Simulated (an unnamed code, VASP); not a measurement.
**Cross-check of SnTe between VASP and the unnamed code**

One calculation is typed for both programs; each brings its own data sets. How far apart do they land? The cell is taken from a series of runs on this material, whose earlier steps may have relaxed, scaled, displaced or heated it; both programs get it as it stands.

Main program and level: unnamed code; plane waves, with VASP 6.6.1 beside it; PBE, spin-orbit coupling.

## 1. Set-up

The cell holds 4 atoms: 2 Sn and 2 Te. Cell: a = 4.559 Å, b = 4.562 Å, c = 29.500 Å, α = 90.0°, β = 90.0°, γ = 90.0°. Vacuum lies along c.

As a file:

```cif
data_structure
_symmetry_space_group_name_H-M 'P 1'
_symmetry_Int_Tables_number 1
_cell_length_a 4.5594
_cell_length_b 4.5617
_cell_length_c 29.5000
_cell_angle_alpha 90.000
_cell_angle_beta 90.000
_cell_angle_gamma 90.000
_cell_volume 613.56
loop_
_atom_site_label
_atom_site_type_symbol
_atom_site_fract_x
_atom_site_fract_y
_atom_site_fract_z
_atom_site_occupancy
Sn1 Sn 0.05531 0.00000 0.54522 1
Sn2 Sn 0.55531 0.50000 0.45478 1
Te3 Te 0.54469 0.50000 0.55352 1
Te4 Te 0.04469 0.00000 0.44648 1
```

## 2. The unnamed code: single point, PBE, spin-orbit coupling

The unnamed code runs on its fully relativistic PAW (standard-fr) files.

With cell and atoms fixed, the geometry can't cause a difference; cores, projectors, grids and the points listed under the comparison can.

Input file input.yaml:

```yaml
crystal:
  lattice:
    - [4.5594486497, 0.0, 0.0]
    - [0.0, 4.5616783254, 0.0]
    - [0.0, 0.0, 29.5]
  atoms:
    - { symbol: Sn, position: [0.0553144511, 0.0, 0.5452180727] }
    - { symbol: Te, position: [0.5446855489, 0.5, 0.5535172982] }
    - { symbol: Sn, position: [0.5553144511, 0.5, 0.4547819273] }
    - { symbol: Te, position: [0.0446855489, 0.0, 0.4464827018] }
  periodic: [true, true, false]
kpoints:
  mp_grid: { grid: [6, 6, 1] }
  band_path:
    path: [[0, 0, 0], [0.5, 0, 0], [0.5, 0.5, 0], [0, 0.5, 0], [0, 0, 0]]
    npoints: 10
hamiltonian:
  xc: pbe
scf:
  occupations: { method: fermi_dirac, width: 0.02 }
  n_extra_bands: 10
magnetization:
  noncollinear: true
  spin_orbit: true
output:
  eigenvalues: true
  forces: true
  stress: true
```

Run with:

```console
dft run input.yaml --threads 3 --pin off --max-ram 92160MiB --backend cuda --events-out ev --progress --plain --runs-dir out --devices 1 --max-vram 13GiB
```

Numbers of over 12 decimals in the logs are rounded to 6 here.

Log:

```text
scf.n_extra_bands = 10 over 60 filled bands (N_el = 60.0): the run solves 70 bands
GPUs: using 1 of 1 available (devices: 1).
Engine: dft, x86_64-unknown-linux-gnu
Pseudopotentials: kind: paw_fr
Pseudopotential: Sn, paw_fr, valence charge 14, recommended cutoff 420 eV (normal), Sn.paw#standard-fr
Pseudopotential: Te, paw_fr, valence charge 16, recommended cutoff 420 eV (normal), Te.paw#standard-fr
Functional definition: PBE
  parameter kappa = 0.804
  parameter beta = 0.066725
  exchange = pbe_x(kappa = kappa, mu = beta*pi^2/3)
  correlation = pbe_c(beta = beta)
non-collinear run that drives no moment, with spin-orbit: no starting moment large enough to seed its density (crystal.atoms[].spin), no starting occupations that ask for one, no magnetisation constraint and no magnetic field, so the semilocal B_xc is pinned to zero
device memory: the entry about to start is reckoned to put 8.1 GiB on a device that reports 61.4 GiB free (of which the cap on the GPU budget leaves the run 13.0 GiB)
GPU FFT provider: cuFFT
GPU libraries: cuBLAS 13.8.2, cuFFT 12.4.0, cuSOLVER 12.3.4
Crystal: 4 atoms, lattice volume = 613.563 Å³
Basis set: ecut = 420 eV, 11979 PW (Γ), exchange–correlation on 64×64×400 points (8 copies of the dense FFT grid, shifted against one another)
Bands: 70, of which v1, the nominal top of the filled ones, is band 60 counted from 1 (59 counted from 0)
Symmetry: 4 space group operations + 4 with time reversal
Magnetic group: BNS 31.124 (UNI 222), of the structure as read, at distance tolerance 8.5e-5 Å
k-points: 16 of 36 (time reversal used)
Projection manifold: j_resolved (fully-relativistic pseudo-atomic orbitals)
Non-local potential: Sn, projectors of the file, l = 0: 2, l = 1: 4, l = 2: 4, l = 3: 4
Non-local potential: Te, projectors of the file, l = 0: 2, l = 1: 4, l = 2: 4, l = 3: 4
PAW form: soft (Blöchl's): semilocal exchange-correlation on the pseudo side does not see the compensation charge
PAW one-centre angular grid: Sn, 590 points (default); XC on 64 Gauss nodes
PAW one-centre angular grid: Te, 590 points (default); XC on 64 Gauss nodes
Initial density: superposition of atomic densities (neutral atoms: chi_scale 0, normalization atom)
Initial wavefunctions: pseudopotential atomic-orbital guess
GPU buffer pool allocated for 204800 grid points (all kernels)
GPU transforms: local potential and band sums: pruned to the plane-wave sphere, on 32×32×200
Functional: x = pbe(κ = 0.804, μ = 0.219515), c = pbe(β = 0.066725)
iter 1 solved again at ethr=1.31e-3 eV; its pass at ethr=3.10e-3 eV (dr2=7.87e-1 eV) is discarded
SCF iter   1: F=—  HF=-26019.133775 eV  |F-HF|=—  |Δ(HF+E_count)|=         —  Δρ=7.51e-3  dr2=7.77e-1  dr2_m=0.00e0 (ungated)  ethr=1.31e-3  |M|=0.00e0 ∫|m|=0.00e0 μB  |m|>n=0.0e0 m-floor=0.0e0 τ_xc=0.0e0  β_m=0.30  ⟨swp⟩=1.9  Hψ=8555  notcnv=0
preconditioner: auto → Resta (q_TF=auto, 1.852 Å⁻¹)  ε∞=1.8  [insulator: Δε(μ)=1.218 eV  Ē_g=7.434 eV  σ=0.020 eV  W_gap=1.00  n_scr=60 (ndim 8)  ℏωp=6.7 eV  f_vac=0.740  D(μ)=0.00/eV (n_scr^D=0)  ε∞_Penn≈1.8  vacuum switching on, ρ_ref=4.0e-3 e/Å³]
spin=Noncollinear: Resta preconditioning applied to the charge; magnetization (m_x, m_y, m_z) channels mix plain (no charge-response kernel on spin).
SCF iter   2: F=—  HF=-26018.978657 eV  |F-HF|=—  |Δ(HF+E_count)|=   1.55e-1  Δρ=4.67e-3  dr2=2.25e-1  dr2_m=0.00e0 (ungated)  ethr=1.30e-3  |M|=0.00e0 ∫|m|=0.00e0 μB  |m|>n=0.0e0 m-floor=0.0e0 τ_xc=0.0e0  β_m=0.46  ⟨swp⟩=3.0  Hψ=1747  notcnv=0  defer=2
SCF iter   3: F=—  HF=-26018.937207 eV  |F-HF|=—  |Δ(HF+E_count)|=   4.14e-2  Δρ=1.67e-3  dr2=1.81e-2  dr2_m=0.00e0 (ungated)  ethr=3.75e-4  |M|=0.00e0 ∫|m|=0.00e0 μB  |m|>n=0.0e0 m-floor=0.0e0 τ_xc=0.0e0  β_m=0.63  ⟨swp⟩=3.6  Hψ=1928  notcnv=0  defer=32
SCF iter   4: F=—  HF=-26018.937757 eV  |F-HF|=—  |Δ(HF+E_count)|=   5.50e-4  Δρ=3.14e-4  dr2=1.13e-3  dr2_m=0.00e0 (ungated)  ethr=3.01e-5  |M|=0.00e0 ∫|m|=0.00e0 μB  |m|>n=0.0e0 m-floor=0.0e0 τ_xc=0.0e0  β_m=0.63  ⟨swp⟩=4.1  Hψ=2927  notcnv=0  defer=62
SCF iter   5: F=—  HF=-26018.937951 eV  |F-HF|=—  |Δ(HF+E_count)|=   1.94e-4  Δρ=1.11e-4  dr2=2.03e-4  dr2_m=0.00e0 (ungated)  ethr=1.88e-6  |M|=0.00e0 ∫|m|=0.00e0 μB  |m|>n=0.0e0 m-floor=0.0e0 τ_xc=0.0e0  β_m=0.63  ⟨swp⟩=3.0  Hψ=2325  notcnv=0  defer=62
SCF iter   6: F=—  HF=-26018.937712 eV  |F-HF|=—  |Δ(HF+E_count)|=   2.39e-4  Δρ=4.14e-5  dr2=1.66e-5  dr2_m=0.00e0 (ungated)  ethr=3.38e-7  |M|=0.00e0 ∫|m|=0.00e0 μB  |m|>n=0.0e0 m-floor=0.0e0 τ_xc=0.0e0  β_m=0.68  ⟨swp⟩=3.1  Hψ=1976  notcnv=0  defer=62
SCF iter   7: F=—  HF=-26018.937963 eV  |F-HF|=—  |Δ(HF+E_count)|=   2.51e-4  Δρ=1.25e-5  dr2=1.17e-6  dr2_m=0.00e0 (ungated)  ethr=2.77e-8  |M|=0.00e0 ∫|m|=0.00e0 μB  |m|>n=0.0e0 m-floor=0.0e0 τ_xc=0.0e0  β_m=0.74  ⟨swp⟩=3.0  Hψ=2234  notcnv=0  defer=62
SCF iter   8: F=-26018.937963 eV  HF=-26018.937963 eV  |F-HF|=2.46e-8  |Δ(HF+E_count)|=   4.97e-7  Δρ=2.75e-6  dr2=6.65e-8  dr2_m=0.00e0 (ungated)  ethr=1.67e-10  |M|=0.00e0 ∫|m|=0.00e0 μB  |m|>n=0.0e0 m-floor=0.0e0 τ_xc=0.0e0  ⟨swp⟩=16.6  Hψ=7263  notcnv=0
SCF 1 converged in 8 iterations: F = -26018.937963 eV  dr2 = 6.65e-8
  greatest PAW one-centre occupation: 0.997 electrons in one spin orbital (limit 2), on the Te atom at site 3 (counted from 0), in its partial waves of l = 2
device memory: the entry about to start is reckoned to put 6.1 GiB on a device that reports 61.6 GiB free (of which the cap on the GPU budget leaves the run 13.0 GiB)
NSCF: frozen V_eff on 41 k-points
SCF converged after 8 iterations
Magnetization: |M| = 0.0000 μB,  M = (+0.0000, +0.0000, +0.0000) μB
Absolute magnetization: 0.0000 μB (∫|m|)
  site 0: m = (+0.0000, +0.0000, +0.0000) μB, |m| = 0.0000 μB  (R = 1.20 Å)
  site 1: m = (+0.0000, +0.0000, +0.0000) μB, |m| = 0.0000 μB  (R = 1.20 Å)
  site 2: m = (+0.0000, +0.0000, +0.0000) μB, |m| = 0.0000 μB  (R = 1.20 Å)
  site 3: m = (+0.0000, +0.0000, +0.0000) μB, |m| = 0.0000 μB  (R = 1.20 Å)
Free energy (F): -26018.937963 eV
Harris-Foulkes:  -26018.937963 eV  (|F-HF|=2.46e-8)
Internal energy: -26018.937963 eV  (E = F + TS)
E sigma→0 (E₀):  -26018.937963 eV
Fermi energy:    -3.778286 eV
--- Per-component energies (eV) ---
  E_band       = -1507.451973
  E_kinetic    = 730.708477
  E_local      = -92051.390585  (includes V_loc(G=0)·N_el)
  E_nonlocal   = -684.752253
  E_hartree    = 46179.504058
  E_xc         = -1014.630284
  E_vxc        = -399.930827  (∫ρ·V_xc dr)
  E_paw        = -17601.596472  (= ΣΔE_a)
  E_vpaw       = -1461.089895  (= ΣTr[D̂ρ^β])
  E_aug_tail   = -0.000387  (compensation charges beyond the density's cutoff)
  E_ewald      = 38423.219483
  E_smearing   = -0.000000  (= −TS)
  E_closure    = -0.000000  (closes the sum)
  Σ components = -26018.937963   (vs F -26018.937963, Δ=0.00e0)
--- Forces (eV/Å), atoms counted from 1 ---
  atom   1  Sn     0.01375021    -0.00000000     0.04263761
  atom   2  Te    -0.01375278     0.00000000     0.07752602
  atom   3  Sn     0.01375021    -0.00000000    -0.04263761
  atom   4  Te    -0.01375278    -0.00000000    -0.07752602
  max |Σ_I F_I| component: 5.14e-6 eV/Å
--- 2D stress c σ (N/m, compression-positive) ---
        0.098552      -0.000000       0.000000
       -0.000000       0.067438       0.000000
        0.000000       0.000000       0.000000
  P = ½ c Tr σ = 0.0830 N/m
--- Band table (eV; the first three rows and the last of 16) ---
  k-point 0: bands = [... 56 lower, -5.7357, -5.7357, -5.1049, -5.1049, -2.7813, -2.7813, -1.2070 (-1.2070°), -1.2070 (-1.2070°), ... 6 higher]
  k-point 1: bands = [... 56 lower, -5.3579, -5.3096, -5.0983, -5.0927, -2.8669, -2.8663, -1.7508 (-1.7508°), -1.7097 (-1.7097°), ... 6 higher]
  k-point 2: bands = [... 56 lower, -5.2447, -5.2372, -4.3394, -4.3108, -3.2105, -3.2045, -2.7730, -2.7703, ... 6 higher]
  k-point 15: bands = [... 56 lower, -6.0647, -6.0647, -6.0390, -6.0390, -1.4490, -1.4490, -1.4342, -1.4342, ... 6 higher]
  ° read free of the cell's end (the report's vacuum.weakly_bound_levels)
```

Wall time 12 s (1 × NVIDIA H100 80GB HBM3 (shared by up to 6 runs) with 3 threads of AMD EPYC 7R13 (Zen 3), shared host); peak memory 2.3 GiB.

## 3. VASP: single point, PBE, spin-orbit coupling

The same cell, functional, mesh and smearing now go to VASP, with its own data sets.

Lines of VASP's logs that name or quote its potential files are left out.

Input file INCAR:

```
SYSTEM = SnTe
PREC = Accurate
ENCUT = 400
EDIFF = 1E-06
NELM = 200
ISMEAR = -1
SIGMA = 0.02
LREAL = .FALSE.
ALGO = Normal
GGA = PE
LNONCOLLINEAR = .TRUE.
MAGMOM = 0 0 0 0 0 0 0 0 0 0 0 0
NBANDS = 52
GGA_COMPAT = .FALSE.
LASPH = .TRUE.
LSORBIT = .TRUE.
LORBIT = 11
LWAVE = .FALSE.
LCHARG = .FALSE.
ISIF = 2
LDIPOL = .TRUE.
IDIPOL = 3
DIPOL = 0.5 0.5 0.5
LVHAR = .TRUE.
EFERMI = MIDGAP
NELMDL = -8
KPAR = 2
```

Input file POSCAR:

```
SnTe
1.0
    4.5594486497      0.0000000000      0.0000000000
    0.0000000000      4.5616783254      0.0000000000
    0.0000000000      0.0000000000     29.5000000000
Sn Te
2 2
Direct
    0.0553144511      0.0000000000      0.5452180727
    0.5553144511      0.5000000000      0.4547819273
    0.5446855489      0.5000000000      0.5535172982
    0.0446855489      0.0000000000      0.4464827018
```

Input file KPOINTS:

```
Automatic mesh
0
Gamma
6 6 1
0 0 0
```

PAW data sets: Sn_d and Te (PBE family, release 64).

Run with:

```console
mpirun -np 2 vasp_ncl
```

Log:

```text
[banner, memory and clock lines left out]
running    2 mpi-ranks, on    1 nodes
 distrk:  each k-point on    1 cores,    2 groups
 distr:  one band on    1 cores,    1 groups

 POSCAR found type information on POSCAR SnTe
 POSCAR found :  2 types and       4 ions
 LDA part: xc-table for (Slater+PW92), standard interpolation
 POSCAR, INCAR and KPOINTS ok, starting setup
 FFT: planning ... GRIDC
 FFT: planning ... GRID_SOFT
 FFT: planning ... GRID
 WAVECAR not read
 entering main loop
       N       E                     dE             d eps       ncg     rms          rms(c)
DAV:   1     0.261875011497E+03    0.26188E+03   -0.14400E+04  3136   0.955E+02
DAV:   2     0.135779808423E+02   -0.24830E+03   -0.24236E+03  3200   0.245E+02
DAV:   3    -0.139758710524E+02   -0.27554E+02   -0.27170E+02  2988   0.980E+01
DAV:   4    -0.153058181345E+02   -0.13299E+01   -0.13191E+01  3096   0.245E+01
DAV:   5    -0.153557485175E+02   -0.49930E-01   -0.49887E-01  3276   0.460E+00
DAV:   6    -0.153573266151E+02   -0.15781E-02   -0.15778E-02  3648   0.853E-01
DAV:   7    -0.153573798431E+02   -0.53228E-04   -0.53227E-04  3760   0.133E-01
DAV:   8    -0.153573811628E+02   -0.13197E-05   -0.13195E-05  3604   0.216E-02    0.714E+00
DAV:   9    -0.151805009438E+02    0.17688E+00   -0.23302E-01  2868   0.330E+00    0.460E+00
DAV:  10    -0.151665776753E+02    0.13923E-01   -0.11194E-01  3180   0.134E+00    0.245E+00
DAV:  11    -0.151615387335E+02    0.50389E-02   -0.15015E-02  3136   0.621E-01    0.496E-01
DAV:  12    -0.151588457546E+02    0.26930E-02   -0.33265E-03  2928   0.499E-01    0.364E-01
DAV:  13    -0.151577145247E+02    0.11312E-02   -0.17787E-03  2776   0.172E-01    0.141E-01
DAV:  14    -0.151567401157E+02    0.97441E-03   -0.53619E-04  2880   0.122E-01    0.586E-02
[...]
DAV:  21    -0.151571614192E+02   -0.12535E-03   -0.11537E-05  2104   0.659E-03    0.273E-03
DAV:  22    -0.151572000004E+02   -0.38581E-04   -0.10519E-06  2108   0.264E-03    0.120E-03
DAV:  23    -0.151572305147E+02   -0.30514E-04   -0.12712E-06  2020   0.282E-03    0.128E-03
DAV:  24    -0.151572378215E+02   -0.73068E-05   -0.77711E-08  1820   0.967E-04    0.638E-04
DAV:  25    -0.151572486965E+02   -0.10875E-04   -0.34942E-07  1812   0.119E-03    0.318E-04
DAV:  26    -0.151572543210E+02   -0.56245E-05   -0.21489E-07  1828   0.863E-04    0.212E-04
DAV:  27    -0.151572564355E+02   -0.21145E-05   -0.29990E-08  1768   0.467E-04    0.967E-05
DAV:  28    -0.151572574292E+02   -0.99368E-06   -0.23404E-08  1712   0.332E-04
   1 F= -.15157257E+02 E0= -.15157257E+02  d E =-.404081E-12  mag=     0.0000     0.0000     0.0000
```

[end of part 1 of 2]

[Lines on the potential files, build, host, timing and source positions are cut from VASP's logs without a mark.]

[Logs are printed without paths, hosts, clocks, repeated set-up lines and the standing remarks that a program may print on its own settings, such as how far it seeks lower states.]

[Hosts, paths, dates, database ids (printed as entryN), source tags and the programs' standing remarks are cut or masked in the printed files.]

[VASP runs that did not converge can be left out without a line of their own.]
